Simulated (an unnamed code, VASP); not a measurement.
**Two plane-wave programs on Ca3InSn**

The input INCAR:

```
  PREC = Accurate
  ENCUT = 600
  EDIFF = 1E-7
  ISMEAR = -1
  SIGMA = 0.1
  LREAL = F
  LASPH = T
  NELM = 80
  ALGO = Normal
  ISIF = 3
  LWAVE = F
  LCHARG = F
  GGA = PE
  IBRION = 2
  NSW = 60
  EDIFFG = -0.03
```

Contents of KPOINTS:

```
Automatic mesh
0
Gamma
  7 7 7
```

POSCAR

```
Ca3InSn
1.0
    5.1636800000      0.0000000000      0.0000000000
    0.0000000000      5.1636800000      0.0000000000
    0.0000000000      0.0000000000      5.1636800000
Ca In Sn
3 1 1
Direct
    0.5000000000      0.5000000000      0.0000000000
    0.0000000000      0.5000000000      0.5000000000
    0.5000000000      0.0000000000      0.5000000000
    0.5000000000      0.5000000000      0.5000000000
    0.0000000000      0.0000000000      0.0000000000
```

Input for the unnamed code:

```yaml
crystal:
  lattice:
    - [5.16368, 0.0, 0.0]
    - [0.0, 5.16368, 0.0]
    - [0.0, 0.0, 5.16368]
  atoms:
    - { symbol: Ca, position: [0.5, 0.5, 0.0] }
    - { symbol: Ca, position: [0.0, 0.5, 0.5] }
    - { symbol: Ca, position: [0.5, 0.0, 0.5] }
    - { symbol: In, position: [0.5, 0.5, 0.5] }
    - { symbol: Sn, position: [0.0, 0.0, 0.0] }
  symmetry: { tolerance: 0.0003 }
kpoints:
  mp_grid: { grid: [7, 7, 7], shift: [0, 0, 0] }
magnetization:
  spin_polarized: false
scf:
  occupations: { method: fermi_dirac }
  lower_state_search: "off"
hamiltonian:
  pseudopotentials: { kind: paw }
  xc: pbe
basis:
  ecutwfc: 420
  fft_grid_basis: typed
relax:
  max_steps: 40
  cell: { p_target: 0.0 }
  f_tol: 0.03
output:
  forces: true
  stress: true
  eigenvalues: true
  bader: true
  populations: true
  elf: true
  write_potential: true
  volumetric_format: npy
  dos:
    e_range: [-12, 8]
    de: 0.05
    projected: { site_lists: { Ca: [Ca], In: [In], Sn: [Sn] } }
checkpoint:
  read: saved_state
```

Alike in both runs: task relaxation of cell and atoms; functional PBE; k mesh 7 × 7 × 7; no spin polarisation.

|  | VASP | unnamed code |
| --- | --- | --- |
| version | VASP 6.6.1 | unnamed code |
| potentials or method | VASP PAW PBE potentials, release 64 (Ca_sv, In_d, Sn_d) | PAW plane waves |
| plane-wave cutoff (eV) | 600 | 420 |
| occupations | fermi-dirac, width 0.1 eV | fermi-dirac |
| valence electrons in the cell | 57 | 57 |

VASP gave:

* relaxed volume (Å³/atom): 40.43
* relaxed cell length with the largest relative difference (Å): 5.869
* energy change over the relaxation (meV/atom): -512

Task: What did the unnamed code give for the same quantities?

Result: Relaxed volume (Å³/atom): 40.43; relaxed cell length with the largest relative difference (Å): 5.869; energy change over the relaxation (meV/atom): -506.

Caveats: the volume moved by over 15 %.

Time and hardware:

- unnamed code: 43 s of wall time on 2 threads of an Arm Neoverse V2, started by `dft run input.yaml --threads 2 --pin off --max-ram 3584MiB --backend cpu --events-out ev --progress --plain --runs-dir out`.

Each time is that of a single run on a host shared with other jobs, which can slow it. The unnamed code's time covers its whole relaxation, of 8 steps. The unnamed code was a development build.
